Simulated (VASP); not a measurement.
# KRbBr2 (R-3m) in VASP: further runs

Runs on KRbBr2. Level: PBE. Tasks: G0W0 quasiparticle levels.

Everything below comes from runs of VASP 6.6.1. Logs are shortened: lines on timing, memory, paths and dates and some standing lists are left out, and cuts for length are marked.

## 1. The cell of the first run

Symmetry: R-3m, No. 166, trigonal system. Conventional cell: a = 4.778 Å, b = 4.778 Å, c = 23.465 Å, α = 90.00°, β = 90.00°, γ = 120.00°. K (site symmetry -3m) has 6 Br at 3.33 Å within 4.4 Å. Within 4.5 Å of Rb (site symmetry -3m) lie 6 Br at 3.44 Å. Br (site symmetry 3m) has 3 K at 3.33 Å and 3 Rb at 3.44 Å within 4.4 Å.

## 2. G0W0 quasiparticle levels, PBE

File POSCAR:

```
KRbBr2
1.0
    2.3890605762      1.3793247668      7.8217953156
   -2.3890605762      1.3793247668      7.8217953156
    0.0000000000     -2.7586495336      7.8217953156
K Rb Br
1 1 2
Direct
    1.0000000000      0.0000000000      0.0000000000
    0.5000000000      0.5000000000      0.5000000000
    0.2542253020      0.2542253020      0.2542253020
    0.7457746980      0.7457746980      0.7457746980
```

File INCAR.step1:

```
PREC = Accurate
ENCUT = 500
EDIFF = 1E-8
ISMEAR = 0
SIGMA = 0.01
LREAL = F
LASPH = T
NELM = 80
ALGO = Normal
LWAVE = T
LCHARG = F
GGA = PE
```

File INCAR.step2:

```
PREC = Accurate
ENCUT = 500
EDIFF = 1E-8
ISMEAR = 0
SIGMA = 0.01
LREAL = F
LASPH = T
NELM = 1
ALGO = Exact
LWAVE = T
LCHARG = F
GGA = PE
NBANDS = 267
LOPTICS = T
ISTART = 1
```

File INCAR.step3:

```
PREC = Accurate
ENCUT = 500
EDIFF = 1E-8
ISMEAR = 0
SIGMA = 0.01
LREAL = F
LASPH = T
ALGO = EVGW0
LWAVE = F
LCHARG = F
GGA = PE
NELMGW = 1
NBANDS = 267
ENCUTGW = 80.0
NOMEGA = 48
PRECFOCK = Fast
ISTART = 1
NBANDSGW = 24
```

File KPOINTS:

```
Automatic mesh
0
Gamma
  4 4 4
```

Potentials or basis: VASP PAW PBE potentials, release 64 (K_sv_GW, Rb_sv_GW, Br_GW).

Launch:

```sh
$ cat potpaw_PBE.64/K_sv_GW/POTCAR potpaw_PBE.64/Rb_sv_GW/POTCAR potpaw_PBE.64/Br_GW/POTCAR > POTCAR
$ cp INCAR.step1 INCAR
$ mpirun -np 1 vasp_std > vasp.out
$ cp INCAR.step2 INCAR
$ mpirun -np 1 vasp_std > vasp.out
$ cp INCAR.step3 INCAR
$ mpirun -np 1 vasp_std > vasp.out
```

OUTCAR:

```text
PREC = Accurate
   ENCUT = 500
   EDIFF = 1E-8
   ISMEAR = 0
   LREAL = F
   LASPH = T
   GGA = PE
   NELMGW = 1
   ENCUTGW = 80.0
   PRECFOCK = Fast
   ISTART = 1

 ion  position               nearest neighbor table
   1  0.000  0.000  0.000-
   2  0.500  0.500  0.500-
   3  0.254  0.254  0.254-
   4  0.746  0.746  0.746-

  LATTYP: Found a trigonal (rhomboedric) cell.
 ALAT       =     8.2940116475
 COS(alpha) =     0.8340584902

  Lattice vectors:

 A1 = (   2.3890605762,   1.3793247668,   7.8217953156)
 A2 = (  -2.3890605762,   1.3793247668,   7.8217953156)
 A3 = (   0.0000000000,  -2.7586495336,   7.8217953156)

Analysis of symmetry for initial positions (statically):
=====================================================================
 Subroutine PRICEL returns:
 Original cell was already a primitive cell.

 Routine SETGRP: Setting up the symmetry group for a
 trigonal (rhombohedral) supercell.

 Subroutine GETGRP returns: Found 12 space group operations
 (whereof 12 operations were pure point group operations)
 out of a pool of 12 trial point group operations.

The static configuration has the point symmetry D_3d.

Analysis of symmetry for dynamics (positions and initial velocities):
=====================================================================
 Subroutine PRICEL returns:
 Original cell was already a primitive cell.

 Routine SETGRP: Setting up the symmetry group for a
 trigonal (rhombohedral) supercell.

 Subroutine GETGRP returns: Found 12 space group operations
 (whereof 12 operations were pure point group operations)
 out of a pool of 12 trial point group operations.

The dynamic configuration has the point symmetry D_3d.

 Subroutine INISYM returns: Found 12 space group operations
 (whereof 12 operations are pure point group operations),
 and found     1 'primitive' translations

----------------------------------------------------------------------------------------

                                     Primitive cell

  volume of cell :     154.6505

  direct lattice vectors                    reciprocal lattice vectors
     2.389060576  1.379324767  7.821795316     0.209287284  0.120832070  0.042615962
[... 43 lines left out ...]
 Found     13 irreducible k-points:

 Following reciprocal coordinates:
            Coordinates               Weight
  0.000000  0.000000  0.000000      1.000000
  0.250000  0.000000  0.000000      6.000000
  0.500000  0.000000  0.000000      3.000000
  0.250000  0.250000  0.000000      6.000000
  0.500000  0.250000  0.000000     12.000000
 -0.250000  0.250000  0.000000      6.000000
  0.500000  0.500000  0.000000      3.000000
  0.250000  0.250000  0.250000      2.000000
  0.500000  0.250000  0.250000      6.000000
 -0.250000  0.250000  0.250000      6.000000
  0.500000  0.500000  0.250000      6.000000
 -0.250000  0.500000  0.250000      6.000000
  0.500000  0.500000  0.500000      1.000000
   k-points           NKPTS =     13   k-points in BZ     NKDIM =     64   number of bands    NBANDS=    267
   number of dos      NEDOS =    301   number of ions     NIONS =      4
   total plane-waves  NPLWV = 216000
   dimension x,y,z NGX =    60 NGY =   60 NGZ =   60
   dimension x,y,z NGXF=   120 NGYF=  120 NGZF=  120
   ions per type =               1   1   2
   NGX,Y,Z   is equivalent  to a cutoff of  12.03, 12.03, 12.03 a.u.
   NGXF,Y,Z  is equivalent  to a cutoff of  24.05, 24.05, 24.05 a.u.
 SYSTEM =  unknown system
   PREC   = accura    normal or accurate (medium, high low for compatibility)
   ISTART =      1    job   : 0-new  1-cont  2-samecut
   ICHARG =      0    charge: 1-file 2-atom 10-const
   ISPIN  =      1    spin polarized calculation?
   LNONCOLLINEAR =      F non collinear calculations
   LSORBIT =      F    spin-orbit coupling
   LASPH  =      T    aspherical Exc in radial PAW
   ENCUT  =  500.0 eV  36.75 Ry    6.06 a.u.  15.12 15.12 15.12*2*pi/ulx,y,z
   NELM   =     60;   NELMIN=  2; NELMDL=  0     # of ELM steps
   EDIFF  = 0.1E-07   stopping-criterion for ELM
   LREAL  =      F    real-space projection
   EDIFFG = 0.1E-06   stopping-criterion for IOM
   NSW    =      0    number of steps for IOM
   IBRION =     -1    ionic relax: 0-MD 1-quasi-New 2-CG
   NFREE  =      0    steps in history (QN), initial steepest desc. (CG)
   ISIF   =      0    stress and relaxation
   ISYM   =      3    0-nonsym 1-usesym 2-fastsym
   POTIM  = 0.5000    time-step for ionic-motion
   TEBEG  =    0.0;   TEEND  =   0.0 temperature during run
   PSTRESS=    0.0 pullay stress
   NELECT =      32.0000    total number of electrons
   NUPDOWN=      -1.0000    fix difference up-down
   EMIN   =  10.00;   EMAX   =-10.00  energy-range for DOS
   EFERMI =   0.00;   METHOD = LEGACY
   ISMEAR =     0;   SIGMA  =   0.01  broadening in eV -4-tet -1-fermi 0-gaus
   EFERMI_NEDOS =   21; number of points for ismear=-14 and -15
   IALGO  =     38    algorithm
   IMIX   =      4    mixing-type and parameters
     AMIX     =   0.40;   BMIX     =  1.00
     AMIX_MAG =   1.60;   BMIX_MAG =  1.00
  volume/ion in A,a.u.               =      38.66       260.91
  Fermi-wavevector in a.u.,A,eV,Ry     =   0.968295  1.829812 12.756757  0.937595
  Thomas-Fermi vector in A             =   2.098252
   LORBIT       =      0    0 simple, 1 ext, 2 COOP (PROOUT), +10 PAW based schemes
   GGA     = PE    functional components
   LHFCALC =     T    Hartree Fock is set to
   PRECFOCK=fast      Normal, Fast or Accurate (Low or Medium for compatibility)
   ENCUT4O =  -1.0   cutoff for four orbital integrals eV
   NKREDX  =     1    reduce k-point grid by
   NKREDY  =     1    reduce k-point grid by
   NKREDZ  =     1    reduce k-point grid by
   AEXX    =    1.0000 exact exchange contribution
   HFSCREEN=    0.0000 screening length (either q_TF or 0.3 A-1)
   HFSCREENC=   0.0000 screening length for correlation (either q_TF or 0.3 A-1)
   ENCUTFOCK=  -1.0 apply spherical cutoff to Coloumb kernel
   IVDW    =     0    specifies the selected vdW correction
   LEPSILON=     F    determine dielectric tensor
   LRPA    =     F    only Hartree local field effects (RPA)
   LRPAFORCE           =     F    calculate RPA forces
   ENCUTGW             =  80.0    cutoff for response function in eV
   ENCUTGWSOFT         =  64.0    soft cutoff for Coulomb kernel in GW response function in eV
   ENCUTLF             =  -1.0    cutoff for local field effects
   NELMGW              =     1    number of iterations in solving QP/BSE equation
   NELMHF              =     1    number of iterations in the inner HF iteration
   NKREDLFX            =     1    NKREDLFY  =   1   NKREDLFZ  =   1
 non-spin polarized calculation
 Gauss-broadening in eV      SIGMA  =   0.01
  energy-cutoff  :      500.00
  volume of cell :      154.65
 maximum number of plane-waves:      3935
  NGX = 32; NGY = 32; NGZ = 32
   NGX = 31   NGY = 31   NGZ = 31
 maximum number of plane-waves:       264
 NGX is ok and might be reduce to    28

 QP shifts <psi_nk| G(iteration)W_0 |psi_nk>: iteration 1
 for sc-GW calculations column KS-energies equals QP-energies in previous step
 and V_xc(KS)=  KS-energies - (<T + V_ion + V_H > + <T+V_H+V_ion>^1  + <V_x>^1)

 k-point   1 :       0.0000    0.0000    0.0000
  band No.  KS-energies  QP-energies   sigma(KS)   V_xc(KS)     V^pw_x(r,r')   Z            occupation Imag(sigma)

      1     -28.7276     -30.8802     -21.8857     -18.5274     -30.7448       0.6410       2.0000       0.6764
      2     -25.4354     -26.8951     -18.6835     -16.4896     -26.9236       0.6653       2.0000       1.0899
      3     -13.2716     -14.7344     -16.2872     -14.2252     -22.3402       0.7094       2.0000       1.1922
      4     -13.1653     -14.4556     -15.7799     -13.9713     -22.1690       0.7135       2.0000       1.3353
      5     -12.2074     -15.1447     -21.4389     -17.7938     -24.6395       0.8058       2.0000       0.1424
      6     -12.2074     -15.1447     -21.4389     -17.7938     -24.6395       0.8058       2.0000       0.1424
[... 352 lines left out ...]
     23       7.2959       8.7903      -6.6903      -8.4678      -3.6463       0.8407       0.0000      -0.1060
     24       7.2959       8.7903      -6.6903      -8.4678      -3.6463       0.8407       0.0000      -0.1060
```

OUTCAR.step1:

```text
PREC = Accurate
   ENCUT = 500
   EDIFF = 1E-8
   ISMEAR = 0
   LREAL = F
[... 513 lines left out ...]
      0.00000      0.00000      0.00000         0.000000      0.000000      0.000000
      0.00000      0.00000     11.73269        -0.000000      0.000000      0.000000
      0.00000      0.00000      5.96549         0.000000      0.000000     -0.009173
      0.00000      0.00000     17.49989         0.000000     -0.000000      0.009173
 -----------------------------------------------------------------------------------
    total drift:                               -0.000000      0.000000     -0.000000

  FREE ENERGIE OF THE ION-ELECTRON SYSTEM (eV)
  ---------------------------------------------------
  free  energy   TOTEN  =       -17.0295775709 eV

  energy  without entropy=      -17.0295775709  energy(sigma->0) =      -17.02957757
```

OUTCAR.step2:

```text
PREC = Accurate
   ENCUT = 500
   EDIFF = 1E-8
   ISMEAR = 0
   LREAL = F
[... 953 lines left out ...]
     0.00000     2.80618     2.80618     2.80445     0.00000     0.00000     0.00000
     1.25955     2.84837     2.84837     2.84632     0.00000     0.00000     0.00000
     2.51910     2.99783     2.99783     2.99420     0.00000     0.00000     0.00000
     3.77865     3.39244     3.39244     3.38094     0.00000     0.00000     0.00000
     5.03820     3.79418     3.79418     3.87480     0.00000     0.00000     0.00000
     6.29775     4.26079     4.26079     3.80896     0.00000     0.00000     0.00000
[... 92 lines left out ...]
   123.43583     0.98175     0.98175     0.98176    -0.00000     0.00000    -0.00000
   124.69538     0.98214     0.98214     0.98214    -0.00000     0.00000    -0.00000
```

It took 50 min on 1 thread of Intel Xeon 6975P-C (Granite Rapids), shared host; peak memory 4.5 GiB.

What came out:

- Quasiparticle gap: 6.66 eV
- Least direct quasiparticle gap: 6.66 eV
- Band gap of the starting levels on the mesh: 4.33 eV
- Least direct gap of the starting levels on the mesh: 4.33 eV

Caveat: the k points lie up to 0.39 Å⁻¹ apart; bands, screening cutoff and mesh are small and nothing is extrapolated, so the quasiparticle values aren't converged.

(Part 1 of 2 ends here.)
